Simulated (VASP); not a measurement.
# Tl2Ga (P4_2/nmc) in VASP: single point with PBE

Aim: the single point of Tl2Ga with PBE.

Program: VASP 6.6.1. These are calculated values, not measurements. Logs are shortened: lines on timing, memory, paths and dates and some standing lists are left out, and cuts for length are marked.

**1. The cell of the first run**

The structure is tetragonal, space group P4_2/nmc (No. 137). Conventional cell: a = 5.073 Å, b = 5.073 Å, c = 6.951 Å, α = 90.00°, β = 90.00°, γ = 90.00°. Within 4.0 Å of Tl (site symmetry 2mm) lie 4 Ga at 3.06 to 3.09 Å and 6 Tl at 3.48 to 3.59 Å. Ga (site symmetry -4m2) has 8 Tl at 3.06 to 3.09 Å within 4.0 Å.

**2. Single point, PBE**

INCAR

```
SYSTEM = Tl2Ga
  ALGO = Normal
  EDIFF = 1E-6
  ENCUT = 500
  GGA = PE
  GGA_COMPAT = .FALSE.
  ISIF = 2
  ISMEAR = 0
  LASPH = .TRUE.
  LCHARG = .FALSE.
  LREAL = .FALSE.
  LWAVE = .FALSE.
  NBANDS = 48
  NELM = 120
  PREC = Accurate
  SIGMA = 0.1
```

KPOINTS

```
k-points
0
G
  4 4 4
  0 0 0
```

POSCAR

```
Tl2Ga
1.0
    5.0733263645      0.0000000000      0.0000000000
    0.0000000000      5.0733263645      0.0000000000
    0.0000000000      0.0000000000      6.9510989070
Tl Ga
4 2
Direct
    0.0000000000      0.5000000000      0.2465836414
    0.0000000000      0.5000000000      0.7465836414
    0.5000000000      0.0000000000      0.2534163586
    0.5000000000      0.0000000000      0.7534163586
    0.0000000000      0.0000000000      0.0000000000
    0.5000000000      0.5000000000      0.5000000000
```

Potentials or basis: VASP PAW PBE potentials, release 64 (Tl_d, Ga_d).

Launch:

```
$ cat potpaw_PBE.64/Tl_d/POTCAR potpaw_PBE.64/Ga_d/POTCAR > POTCAR
$ mpirun -np 1 vasp_std > vasp.out
```

OUTCAR:

```text
SYSTEM = Tl2Ga
   EDIFF = 1E-6
   ENCUT = 500
   GGA = PE
   ISIF = 2
   ISMEAR = 0
   LASPH = .TRUE.
   LREAL = .FALSE.
   NELM = 120
   PREC = Accurate

 ion  position               nearest neighbor table
   1  0.000  0.500  0.247-   5 3.06   5 3.06   6 3.09   6 3.09   2 3.48   2 3.48   3 3.59   3 3.59
                             3 3.59   3 3.59
   2  0.000  0.500  0.747-   6 3.06   6 3.06   5 3.09   5 3.09   1 3.48   1 3.48   4 3.59   4 3.59
                             4 3.59   4 3.59
   3  0.500  0.000  0.253-   6 3.06   6 3.06   5 3.09   5 3.09   4 3.48   4 3.48   1 3.59   1 3.59
                             1 3.59   1 3.59
   4  0.500  0.000  0.753-   5 3.06   5 3.06   6 3.09   6 3.09   3 3.48   3 3.48   2 3.59   2 3.59
                             2 3.59   2 3.59
   5  0.000  0.000  0.000-   1 3.06   4 3.06   1 3.06   4 3.06   3 3.09   2 3.09   3 3.09   2 3.09

   6  0.500  0.500  0.500-   2 3.06   3 3.06   3 3.06   2 3.06   1 3.09   4 3.09   1 3.09   4 3.09

  LATTYP: Found a simple tetragonal cell.
 ALAT       =     5.0733263645
 C/A-ratio  =     1.3701265023

  Lattice vectors:

 A1 = (   5.0733263645,   0.0000000000,   0.0000000000)
 A2 = (   0.0000000000,   5.0733263645,   0.0000000000)
 A3 = (   0.0000000000,   0.0000000000,   6.9510989070)

Analysis of symmetry for initial positions (statically):
=====================================================================
 Subroutine PRICEL returns:
 Original cell was already a primitive cell.

 Routine SETGRP: Setting up the symmetry group for a
 simple tetragonal supercell.

 Subroutine GETGRP returns: Found 16 space group operations
 (whereof  8 operations were pure point group operations)
 out of a pool of 16 trial point group operations.

The static configuration has the point symmetry D_2d.
 The point group associated with its full space group is D_4h.

Analysis of symmetry for dynamics (positions and initial velocities):
=====================================================================
 Subroutine PRICEL returns:
 Original cell was already a primitive cell.

 Routine SETGRP: Setting up the symmetry group for a
 simple tetragonal supercell.

 Subroutine GETGRP returns: Found 16 space group operations
 (whereof  8 operations were pure point group operations)
 out of a pool of 16 trial point group operations.

The dynamic configuration has the point symmetry D_2d.
 The point group associated with its full space group is D_4h.

 Subroutine INISYM returns: Found 16 space group operations
 (whereof  8 operations are pure point group operations),
 and found     1 'primitive' translations

----------------------------------------------------------------------------------------

                                     Primitive cell

  volume of cell :     178.9118

  direct lattice vectors                    reciprocal lattice vectors
     5.073326364  0.000000000  0.000000000     0.197109338  0.000000000  0.000000000
     0.000000000  5.073326364  0.000000000     0.000000000  0.197109338  0.000000000
     0.000000000  0.000000000  6.951098907     0.000000000  0.000000000  0.143862145

  length of vectors
     5.073326364  5.073326364  6.951098907     0.197109338  0.197109338  0.143862145

  position of ions in fractional coordinates (direct lattice)
     0.000000000  0.500000000  0.246583641
     0.000000000  0.500000000  0.746583641
     0.500000000  0.000000000  0.253416359
     0.500000000  0.000000000  0.753416359
     0.000000000  0.000000000  0.000000000
     0.500000000  0.500000000  0.500000000

  ion indices of the primitive-cell ions
   primitive index   ion index
                 1           1
                 2           2
                 3           3
                 4           4
                 5           5
                 6           6

----------------------------------------------------------------------------------------

 KPOINTS: k-points

Automatic generation of k-mesh.
 Grid dimensions read from file:
 generate k-points for:    4    4    4

 Generating k-lattice:

  Cartesian coordinates                     Fractional coordinates (reciprocal lattice)
     0.049277334  0.000000000  0.000000000     0.250000000  0.000000000  0.000000000
     0.000000000  0.049277334  0.000000000     0.000000000  0.250000000  0.000000000
     0.000000000  0.000000000  0.035965536     0.000000000  0.000000000  0.250000000

  Length of vectors
     0.049277334  0.049277334  0.035965536

  Shift w.r.t. Gamma in fractional coordinates (k-lattice)
     0.000000000  0.000000000  0.000000000

 Subroutine IBZKPT returns following result:
 ===========================================

 Found     18 irreducible k-points:

 Following reciprocal coordinates:
            Coordinates               Weight
  0.000000  0.000000  0.000000      1.000000
  0.250000  0.000000  0.000000      4.000000
  0.500000  0.000000  0.000000      2.000000
  0.250000  0.250000  0.000000      4.000000
  0.500000  0.250000  0.000000      4.000000
  0.500000  0.500000  0.000000      1.000000
[... 10 lines left out ...]
  0.500000  0.250000  0.500000      4.000000
  0.500000  0.500000  0.500000      1.000000
   k-points           NKPTS =     18   k-points in BZ     NKDIM =     18   number of bands    NBANDS=     48
   number of dos      NEDOS =    301   number of ions     NIONS =      6
   total plane-waves  NPLWV =  86400
   dimension x,y,z NGX =    40 NGY =   40 NGZ =   54
   dimension x,y,z NGXF=    80 NGYF=   80 NGZF=  108
   ions per type =               4   2
   NGX,Y,Z   is equivalent  to a cutoff of  13.11, 13.11, 12.91 a.u.
   NGXF,Y,Z  is equivalent  to a cutoff of  26.21, 26.21, 25.83 a.u.
 SYSTEM =  Tl2Ga
   PREC   = accura    normal or accurate (medium, high low for compatibility)
   ISTART =      0    job   : 0-new  1-cont  2-samecut
   ICHARG =      2    charge: 1-file 2-atom 10-const
   ISPIN  =      1    spin polarized calculation?
   LNONCOLLINEAR =      F non collinear calculations
   LSORBIT =      F    spin-orbit coupling
   LASPH  =      T    aspherical Exc in radial PAW
   ENCUT  =  500.0 eV  36.75 Ry    6.06 a.u.   9.25  9.25 12.67*2*pi/ulx,y,z
   NELM   =    120;   NELMIN=  2; NELMDL= -5     # of ELM steps
   EDIFF  = 0.1E-05   stopping-criterion for ELM
   LREAL  =      F    real-space projection
   EDIFFG = 0.1E-04   stopping-criterion for IOM
   NSW    =      0    number of steps for IOM
   IBRION =     -1    ionic relax: 0-MD 1-quasi-New 2-CG
   NFREE  =      0    steps in history (QN), initial steepest desc. (CG)
   ISIF   =      2    stress and relaxation
   ISYM   =      2    0-nonsym 1-usesym 2-fastsym
   POTIM  = 0.5000    time-step for ionic-motion
   TEBEG  =    0.0;   TEEND  =   0.0 temperature during run
   PSTRESS=    0.0 pullay stress
   NELECT =      78.0000    total number of electrons
   NUPDOWN=      -1.0000    fix difference up-down
   EMIN   =  10.00;   EMAX   =-10.00  energy-range for DOS
   EFERMI =   0.00;   METHOD = LEGACY
   ISMEAR =     0;   SIGMA  =   0.10  broadening in eV -4-tet -1-fermi 0-gaus
   EFERMI_NEDOS =   21; number of points for ismear=-14 and -15
   IALGO  =     38    algorithm
   IMIX   =      4    mixing-type and parameters
     AMIX     =   0.40;   BMIX     =  1.00
     AMIX_MAG =   1.60;   BMIX_MAG =  1.00
  volume/ion in A,a.u.               =      29.82       201.23
  Fermi-wavevector in a.u.,A,eV,Ry     =   1.241347  2.345806 20.965808  1.540943
  Thomas-Fermi vector in A             =   2.375749
   LORBIT       =      0    0 simple, 1 ext, 2 COOP (PROOUT), +10 PAW based schemes
   GGA     = PE    functional components
   LHFCALC =     F    Hartree Fock is set to
   AEXX    =    0.0000 exact exchange contribution
   IVDW    =     0    specifies the selected vdW correction
   LEPSILON=     F    determine dielectric tensor
   LRPA    =     F    only Hartree local field effects (RPA)
 non-spin polarized calculation
 Gauss-broadening in eV      SIGMA  =   0.10
  energy-cutoff  :      500.00
  volume of cell :      178.91
 maximum number of plane-waves:      4568
 NGX is ok and might be reduce to    40
   NGX = 19   NGY = 19   NGZ = 25

 number of electron      78.0000031 magnetization

 Free energy of the ion-electron system (eV)
  ---------------------------------------------------
  ext. energy  EPLUGINS =         0.00000000
  ---------------------------------------------------
  free energy    TOTEN  =       -14.17405531 eV

  energy without entropy =      -14.15829217  energy(sigma->0) =      -14.16617374

 E-fermi :   4.7201     XC(G=0):  -9.4567

 val. band max:        4.7087320845   @ k =   0.2500   0.2500   0.2500
 cond. band min:       4.7720117003   @ k =   0.5000   0.0000   0.5000
 fundamental gap:      0.0632796158
 Fermi energy:         4.7201149567

 k-point     1 :       0.0000    0.0000    0.0000
  band No.  band energies     occupation
      1     -10.1220      2.00000
      2     -10.1166      2.00000
      3     -10.1166      2.00000
      4     -10.1163      2.00000
      5     -10.1163      2.00000
      6     -10.1157      2.00000
[... 40 lines left out ...]
     47      10.1060      0.00000
     48      10.1383      0.00000

 k-point     2 :       0.2500    0.0000    0.0000
  band No.  band energies     occupation
      1     -10.1205      2.00000
      2     -10.1181      2.00000
      3     -10.1179      2.00000
      4     -10.1169      2.00000
      5     -10.1167      2.00000
      6     -10.1160      2.00000
[... 40 lines left out ...]
     47       9.3636      0.00000
     48       9.5403      0.00000

 k-point     3 :       0.5000    0.0000    0.0000
  band No.  band energies     occupation
      1     -10.1195      2.00000
      2     -10.1195      2.00000
      3     -10.1178      2.00000
      4     -10.1178      2.00000
      5     -10.1172      2.00000
      6     -10.1172      2.00000
[... 754 lines left out ...]
     47       9.2558      0.00000
     48       9.2558      0.00000

 k-point    18 :       0.5000    0.5000    0.5000
  band No.  band energies     occupation
      1     -10.1205      2.00000
      2     -10.1205      2.00000
      3     -10.1205      2.00000
      4     -10.1205      2.00000
      5     -10.1162      2.00000
      6     -10.1162      2.00000
[... 40 lines left out ...]
     47      11.4347      0.00000
     48      11.4347      0.00000

------------------------ aborting loop because EDIFF is reached ----------------------------------------

  FORCE on cell =-STRESS in cart. coord.  units (eV):
  Direction    XX          YY          ZZ          XY          YZ          ZX
  --------------------------------------------------------------------------------------
  -------------------------------------------------------------------------------------
  Total       -0.0067709     -0.0067709      0.0648814      0.0000000     -0.0000000      0.0000000
  in kB       -0.0606339     -0.0606339      0.5810207      0.0000000     -0.0000000      0.0000000
  external PRESSURE =       0.1532510 kB  Pullay stress =       0.0000000 kB

 VOLUME and BASIS-vectors are now :
 -----------------------------------------------------------------------------
  energy-cutoff  :      500.00
  volume of cell :      178.91
      direct lattice vectors                 reciprocal lattice vectors
     5.073326364  0.000000000  0.000000000     0.197109338  0.000000000  0.000000000
     0.000000000  5.073326364  0.000000000     0.000000000  0.197109338  0.000000000
     0.000000000  0.000000000  6.951098907     0.000000000  0.000000000  0.143862145

 POSITION                                       TOTAL-FORCE (eV/Angst)
 -----------------------------------------------------------------------------------
      0.00000      2.53666      1.71403         0.000000      0.000000      0.008083
      0.00000      2.53666      5.18958        -0.000000      0.000000      0.008083
      2.53666      0.00000      1.76152         0.000000      0.000000     -0.008083
      2.53666      0.00000      5.23707         0.000000      0.000000     -0.008083
      0.00000      0.00000      0.00000         0.000000     -0.000000     -0.000000
      2.53666      2.53666      3.47555         0.000000      0.000000     -0.000000
 -----------------------------------------------------------------------------------
    total drift:                               -0.000000      0.000000     -0.000000

  FREE ENERGIE OF THE ION-ELECTRON SYSTEM (eV)
  ---------------------------------------------------
  free  energy   TOTEN  =       -14.1740553133 eV

  energy  without entropy=      -14.1582921720  energy(sigma->0) =      -14.16617374
```

It took 2.6 min on 1 thread of Oxide Virtual Turin-like, shared host; peak memory 0.3 GiB.

What came out:

```
Free energy            : -14.1741 eV
Pressure               : 0.0 GPa
Largest force          : 0.008 eV/Å
Band gap on the k mesh : zero (bands 39 and 40 overlap by 3.25 eV)
```

Forces in eV/Å, atoms in the order of the input:
```
Tl   0.000  0.000  0.008
Tl   0.000  0.000  0.008
Tl   0.000  0.000 -0.008
Tl   0.000  0.000 -0.008
Ga   0.000  0.000  0.000
Ga   0.000  0.000  0.000
```

Caveat: spin-orbit coupling is left out, which moves the levels of the heavy elements.

The gap in the log of VASP goes by the Fermi energy; the results here count the filled bands.